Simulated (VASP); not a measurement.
Output of a VASP run:

**OSZICAR**
```
...
DAV:   4    -0.108597108114E+02   -0.38087E+00   -0.38076E+00   744   0.118E+01
DAV:   5    -0.108722467843E+02   -0.12536E-01   -0.12536E-01   832   0.144E+00    0.517E+00
DAV:   6    -0.948300508149E+01    0.13892E+01   -0.42454E+00   616   0.866E+00    0.454E+00
DAV:   7    -0.940304114727E+01    0.79964E-01   -0.11161E+00   640   0.386E+00    0.361E+00
DAV:   8    -0.942079096535E+01   -0.17750E-01   -0.24023E-01   584   0.211E+00    0.548E-01
DAV:   9    -0.941476384344E+01    0.60271E-02   -0.70576E-02   664   0.913E-01    0.517E-01
DAV:  10    -0.942006917303E+01   -0.53053E-02   -0.78334E-03   528   0.413E-01    0.965E-02
DAV:  11    -0.942035599624E+01   -0.28682E-03   -0.23415E-03   664   0.173E-01    0.405E-02
DAV:  12    -0.942063143423E+01   -0.27544E-03   -0.10854E-03   528   0.122E-01    0.572E-02
DAV:  13    -0.942062111659E+01    0.10318E-04   -0.95080E-05   792   0.326E-02    0.230E-02
DAV:  14    -0.942061949798E+01    0.16186E-05   -0.18824E-05   600   0.137E-02    0.236E-03
DAV:  15    -0.942061959913E+01   -0.10115E-06   -0.59253E-07   608   0.435E-03    0.313E-03
DAV:  16    -0.942061976192E+01   -0.16279E-06   -0.18093E-07   448   0.201E-03    0.116E-03
DAV:  17    -0.942061981292E+01   -0.51001E-07   -0.63122E-08   584   0.110E-03
   1 F= -.81252865E+01 E0= -.81252865E+01  d E =-.812529E+01
       N       E                     dE             d eps       ncg     rms          rms(c)
DAV:   1    -0.995165731055E+01   -0.53104E+00   -0.14256E+01   696   0.365E+01    0.503E+00
DAV:   2    -0.950597281176E+01    0.44568E+00   -0.12994E+00   664   0.102E+01    0.199E+00
DAV:   3    -0.938669635744E+01    0.11928E+00   -0.38636E-01   848   0.515E+00    0.148E+00
DAV:   4    -0.939086841040E+01   -0.41721E-02   -0.27886E-02   776   0.785E-01    0.818E-01
DAV:   5    -0.939403189456E+01   -0.31635E-02   -0.97987E-03   864   0.394E-01    0.270E-01
DAV:   6    -0.939463330551E+01   -0.60141E-03   -0.67105E-04   848   0.148E-01    0.681E-02
DAV:   7    -0.939471522139E+01   -0.81916E-04   -0.23771E-04   936   0.104E-01    0.184E-02
DAV:   8    -0.939471095779E+01    0.42636E-05   -0.11262E-05   896   0.187E-02    0.384E-03
DAV:   9    -0.939471258568E+01   -0.16279E-05   -0.54723E-06   776   0.119E-02    0.484E-03
DAV:  10    -0.939471208823E+01    0.49745E-06   -0.86141E-07   560   0.514E-03    0.242E-03
DAV:  11    -0.939471203203E+01    0.56199E-07   -0.20409E-07   592   0.224E-03
   2 F= -.81766055E+01 E0= -.81766055E+01  d E =-.513190E-01
       N       E                     dE             d eps       ncg     rms          rms(c)
DAV:   1    -0.945113812439E+01   -0.56426E-01   -0.20802E+00   680   0.141E+01    0.197E+00
DAV:   2    -0.938821510636E+01    0.62923E-01   -0.19279E-01   712   0.391E+00    0.783E-01
DAV:   3    -0.936982757581E+01    0.18388E-01   -0.58394E-02   872   0.199E+00    0.635E-01
DAV:   4    -0.937060376858E+01   -0.77619E-03   -0.39251E-03   768   0.318E-01    0.292E-01
DAV:   5    -0.937100426811E+01   -0.40050E-03   -0.25141E-03   904   0.255E-01    0.878E-02
DAV:   6    -0.937103621538E+01   -0.31947E-04   -0.75975E-05   632   0.705E-02    0.428E-02
DAV:   7    -0.937106993624E+01   -0.33721E-04   -0.18981E-05   848   0.275E-02    0.101E-02
DAV:   8    -0.937106801287E+01    0.19234E-05   -0.13187E-06   616   0.921E-03    0.115E-03
DAV:   9    -0.937106811394E+01   -0.10107E-06   -0.50986E-07   456   0.356E-03    0.865E-04
DAV:  10    -0.937106804789E+01    0.66047E-07   -0.74427E-08   544   0.162E-03
   3 F= -.81815211E+01 E0= -.81815211E+01  d E =-.562345E-01
```

OUTCAR:
```
------------------------ aborting loop because EDIFF is reached ----------------------------------------
  FORCE on cell =-STRESS in cart. coord.  units (eV):
  Direction    XX          YY          ZZ          XY          YZ          ZX
  --------------------------------------------------------------------------------------
  Total        1.1674256      1.1674256      1.1674256      0.0000000     -0.0000000      0.0000000
  in kB       19.6280700     19.6280700     19.6280700      0.0000000     -0.0000000      0.0000000
  external PRESSURE =      -0.3719300 kB  Pullay stress =      20.0000000 kB
  volume of cell :       95.29
      direct lattice vectors                 reciprocal lattice vectors
     0.000000000  3.625300948  3.625300948    -0.137919584  0.137919584  0.137919584
     3.625300948  0.000000000  3.625300948     0.137919584 -0.137919584  0.137919584
     3.625300948  3.625300948  0.000000000     0.137919584  0.137919584 -0.137919584
  FREE ENERGIE OF THE ION-ELECTRON SYSTEM (eV)
  ---------------------------------------------------
  free  energy   TOTEN  =        -9.3710680479 eV

  energy  without entropy=       -9.3710680479  energy(sigma->0) =       -9.37106805
  enthalpy is  TOTEN    =        -8.1815210567 eV   P V=        1.1895469911

 reached required accuracy - stopping structural energy minimisation
```
(Selected blocks of OUTCAR.)

File POSCAR:
```
K2S
1
    0.0000000000     3.7297298228     3.7297298228
    3.7297298228     0.0000000000     3.7297298228
    3.7297298228     3.7297298228    -0.0000000000
K S
2 1
Direct
  0.2500000000   0.2500000000   0.2500000000
  0.7500000000   0.7500000000   0.7500000000
  0.0000000000   0.0000000000   1.0000000000
```

**Question.** Write an INCAR and KPOINTS that could have produced this output.

**Answer.** Several could match; the one computed here: the input of the run itself, PBE GGA, plane waves, VASP's PBE PAW potentials (set 64).

**INCAR**
```
SYSTEM  =  K2S
PREC  =  Accurate; ENCUT  =  480; LREAL  =  .False.
LASPH  =  .True.
EDIFF  =  1E-7; NELM  =  100; ALGO  =  Normal
ISMEAR  =  0; SIGMA  =  0.05
GGA  =  PE
IBRION  =  2; NSW  =  40; ISIF  =  3
EDIFFG  =  -0.01; PSTRESS  =  20
LWAVE  =  .False.; LCHARG  =  .False.
```

KPOINTS:
```
Automatic mesh
0
Gamma
6 6 6
0 0 0
```

POTCAR, in this order: K_sv S (PBE.64 set). Program: vasp_std.

Energy and stress use the plane-wave basis of the starting cell.

The compound is K2S in the antifluorite structure. This run relaxes it under an external pressure of 2 GPa. Symmetry was kept, so distortions that lower it aren't found.
